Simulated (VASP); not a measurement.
# Ca2As in VASP: a series of runs, part 2 of 2

VASP 6.6.1. Earlier steps stand in the parts before.

### 4 Single point, PBE

INCAR reads:

```
ALGO     = Normal         # electronic algorithm
EDIFF    = 1E-6           # SCF threshold, eV
ENCUT    = 520            # plane-wave cutoff, eV
GGA      = PE             # functional
ISIF     = 2              # what is computed and relaxed
ISMEAR   = 0              # smearing method
LASPH    = T              # aspherical terms in the spheres
LCHARG   = T              # write CHGCAR
LELF     = T              # ELF
LREAL    = F              # projectors in reciprocal space
LVHAR    = T            
LWAVE    = F              # write WAVECAR
NBANDS   = 34             # bands
NELM     = 100            # most SCF steps
PREC     = Accurate       # precision mode
SIGMA    = 0.1            # smearing width, eV
```

KPOINTS reads:

```
k-points
0
Gamma
  3 2 1
```

POSCAR reads:

```
Ca2As
1.0
   -4.6134310000      0.0000000000      0.0000000000
   -2.6462720000      8.2244530000      0.0000000000
    0.0000000000      0.0000000000    -14.0798720000
Ca As
4 2
Direct
    0.5913978985      0.7880148382      0.6727002916
    0.0532294904      0.9352350849      0.8587617132
    0.6935912077      0.5422495575      0.9249358943
    0.3809692597      0.2989184813      0.8273306036
    0.8715912381      0.2248767182      0.9530803973
    0.1682048814      0.6361985411      0.7538659442
```

Potentials or basis: VASP PAW PBE potentials, release 64 (Ca_sv, As).

On the command line:

```console
cat potpaw_PBE.64/Ca_sv/POTCAR potpaw_PBE.64/As/POTCAR > POTCAR
mpirun -np 1 vasp_std > vasp.out
```

OUTCAR:

```text
EDIFF = 1E-6
   ENCUT = 520
   GGA = PE
   ISIF = 2
   ISMEAR = 0
   LASPH = T
   LREAL = F
   NELM = 100
   PREC = Accurate

 ion  position               nearest neighbor table
   1  0.591  0.788  0.673-   6 2.82   6 2.90
   2  0.053  0.935  0.859-   5 2.73   6 2.88
   3  0.694  0.542  0.925-   5 2.64
   4  0.381  0.299  0.827-   5 2.79   6 2.96
   5  0.872  0.225  0.953-   3 2.64   2 2.73   4 2.79
   6  0.168  0.636  0.754-   1 2.82   2 2.88   1 2.90   4 2.96
[... 336 lines left out ...]
  -------------------------------------------------------------------------------------
  Total        1.1238075      3.4005729     -1.6471759      0.8246835     -2.6870406      1.1065410
  in kB        3.3703326     10.1984206     -4.9399302      2.4732507     -8.0585157      3.3185498
  external PRESSURE =       2.8762743 kB  Pullay stress =       0.0000000 kB

 VOLUME and BASIS-vectors are now :
 -----------------------------------------------------------------------------
  energy-cutoff  :      520.00
  volume of cell :      534.23
      direct lattice vectors                 reciprocal lattice vectors
    -4.613431000  0.000000000  0.000000000    -0.216758417 -0.069743450  0.000000000
    -2.646272000  8.224453000  0.000000000     0.000000000  0.121588633  0.000000000
     0.000000000  0.000000000-14.079872000     0.000000000  0.000000000 -0.071023373

 POSITION                                       TOTAL-FORCE (eV/Angst)
 -----------------------------------------------------------------------------------
     -4.81368      6.48099     -9.47153        -0.003411     -0.148233     -0.143549
     -2.72046      7.69180    -12.09126         0.158698      0.005968      0.108554
     -4.63477      4.45971    -13.02298        -0.359340      1.135184      0.223475
     -2.54860      2.45844    -11.64871         0.907971     -0.850681      0.381983
     -4.61611      1.84949    -13.41925        -0.505735      0.229728      0.104577
     -2.45956      5.23238    -10.61434        -0.198183     -0.371966     -0.675039
 -----------------------------------------------------------------------------------
    total drift:                               -0.000400     -0.000039     -0.000065

  FREE ENERGIE OF THE ION-ELECTRON SYSTEM (eV)
  ---------------------------------------------------
  free  energy   TOTEN  =       -18.7492919317 eV

  energy  without entropy=      -18.7266379162  energy(sigma->0) =      -18.73796492
```

OSZICAR:

```text
N       E                     dE             d eps       ncg     rms          rms(c)
DAV:   1     0.360845329440E+03    0.36085E+03   -0.22777E+04   344   0.114E+03
DAV:   2     0.112556023188E+02   -0.34959E+03   -0.33923E+03   312   0.314E+02
DAV:   3    -0.191981238941E+02   -0.30454E+02   -0.30233E+02   424   0.617E+01
[... 13 lines left out ...]
DAV:  17    -0.187492746679E+02   -0.44112E-04   -0.46870E-05   240   0.226E-02    0.307E-03
DAV:  18    -0.187492850843E+02   -0.10416E-04   -0.73318E-06   280   0.891E-03    0.134E-03
DAV:  19    -0.187492902274E+02   -0.51431E-05   -0.18677E-06   256   0.484E-03    0.757E-04
DAV:  20    -0.187492915301E+02   -0.13027E-05   -0.39561E-07   248   0.203E-03    0.444E-04
DAV:  21    -0.187492919317E+02   -0.40158E-06   -0.24024E-07   232   0.166E-03
   1 F= -.18749292E+02 E0= -.18737965E+02  d E =-.226540E-01
```

It took 2.5 min on 1 thread of Intel Xeon Platinum 8488C (Sapphire Rapids), shared host; peak memory 0.55 GiB.

What came out:

* Free energy: -18.7493 eV
* Largest force: 1.302 eV/Å
* Band gap on the k mesh: 0.13 eV, indirect (least direct gap 0.46 eV)

Forces in eV/Å, atoms in the order of the input:
```
Ca  -0.003 -0.148 -0.144
Ca   0.159  0.006  0.109
Ca  -0.359  1.135  0.223
Ca   0.908 -0.851  0.382
As  -0.506  0.230  0.105
As  -0.198 -0.372 -0.675
```

Caveat: the k mesh is coarse (spacing up to 0.48 Å⁻¹), so the values aren't converged.

### 5 Molecular dynamics, PBE

INCAR reads:

```
SYSTEM = Ca2As
PREC     = Accurate       ! precision mode
ENCUT    = 520            ! plane-wave cutoff, eV
EDIFF    = 1E-5           ! SCF threshold, eV
ISMEAR   = 0              ! smearing method
SIGMA    = 0.1            ! smearing width, eV
LREAL    = .FALSE.        ! projectors in reciprocal space
LASPH    = .TRUE.         ! aspherical terms in the spheres
NELM     = 100            ! most SCF steps
ALGO     = Normal         ! electronic algorithm
ISIF     = 2              ! what is computed and relaxed
LWAVE    = .FALSE.        ! write WAVECAR
LCHARG   = .TRUE.         ! write CHGCAR
GGA      = PE             ! functional
NBANDS   = 34             ! bands
IBRION   = 0              ! ionic algorithm
NSW      = 40             ! ionic steps
POTIM    = 1.0            ! step
TEBEG    = 600.0        
TEEND    = 600.0        
ISYM     = 0            
NELMIN   = 4            
RANDOM_SEED= 179277 0 0   
MDALGO   = 2            
SMASS    = 0
```

KPOINTS reads:

```
Automatic mesh
0
G
  3 2 1
  0 0 0
```

POSCAR reads:

```
Ca2As
1.0
   -4.6134310000      0.0000000000      0.0000000000
   -2.6462720000      8.2244530000      0.0000000000
    0.0000000000      0.0000000000    -14.0798720000
Ca As
4 2
Direct
    0.5635950000      0.8406360000      0.7171850000
    0.0103320000      0.9382290000      0.8497670000
    0.6944510000      0.6391500000      0.9208180000
    0.4040620000      0.2178070000      0.8041920000
    0.8871230000      0.2300590000      0.9650430000
    0.1776800000      0.5928200000      0.7374990000
```

On the command line:

```console
cat potpaw_PBE.64/Ca_sv/POTCAR potpaw_PBE.64/As/POTCAR > POTCAR
mpirun -np 1 vasp_std > vasp.out
```

Wall time 24 min (1 thread of Intel Xeon Platinum 8488C (Sapphire Rapids), shared host); peak memory 0.71 GiB.

The path:
```tsv
step	potential energy change (eV)	largest force (eV/Å)	pressure (GPa)	volume (Å³)	temperature (K)
1	0.0000	3.0010	-0.27	534.23	601
2	-0.0043	2.9882	-0.28	534.23	607
3	-0.0137	2.9694	-0.28	534.23	621
4	-0.0282	2.9488	-0.28	534.23	643
5	-0.0477	2.9231	-0.29	534.23	671
6	-0.0719	2.8932	-0.30	534.23	704
7	-0.1008	2.8575	-0.30	534.23	741
8	-0.1340	2.8181	-0.31	534.23	780
9	-0.1713	2.7757	-0.32	534.23	819
10	-0.2123	2.7300	-0.32	534.23	855
11	-0.2565	2.6805	-0.33	534.23	885
12	-0.3034	2.6284	-0.34	534.23	909
13	-0.3526	2.5743	-0.35	534.23	923
14	-0.4035	2.5190	-0.35	534.23	926
15	-0.4554	2.4630	-0.36	534.23	920
16	-0.5080	2.4068	-0.37	534.23	903
17	-0.5608	2.3512	-0.38	534.23	878
18	-0.6132	2.2993	-0.38	534.23	845
19	-0.6651	2.2668	-0.39	534.23	809
20	-0.7161	2.2351	-0.40	534.23	769
21	-0.7662	2.2030	-0.41	534.23	729
22	-0.8151	2.1710	-0.41	534.23	689
23	-0.8628	2.1391	-0.42	534.23	652
24	-0.9094	2.1087	-0.42	534.23	617
25	-0.9548	2.0778	-0.43	534.23	586
26	-0.9991	2.0469	-0.43	534.23	558
27	-1.0424	2.0176	-0.44	534.23	534
28	-1.0848	1.9885	-0.44	534.23	514
29	-1.1264	1.9599	-0.45	534.23	497
30	-1.1673	1.9314	-0.45	534.23	484
31	-1.2075	1.9038	-0.46	534.23	474
32	-1.2473	1.8905	-0.46	534.23	466
33	-1.2867	1.8843	-0.46	534.23	462
34	-1.3258	1.8783	-0.47	534.23	460
35	-1.3646	1.8715	-0.47	534.23	461
36	-1.4032	1.8646	-0.48	534.23	464
37	-1.4418	1.8570	-0.48	534.23	468
38	-1.4804	1.8491	-0.48	534.23	475
39	-1.5189	1.8404	-0.49	534.23	483
40	-1.5575	1.8321	-0.49	534.23	493
```

Caveat: the k mesh is coarse (spacing up to 0.48 Å⁻¹), so the values aren't converged.
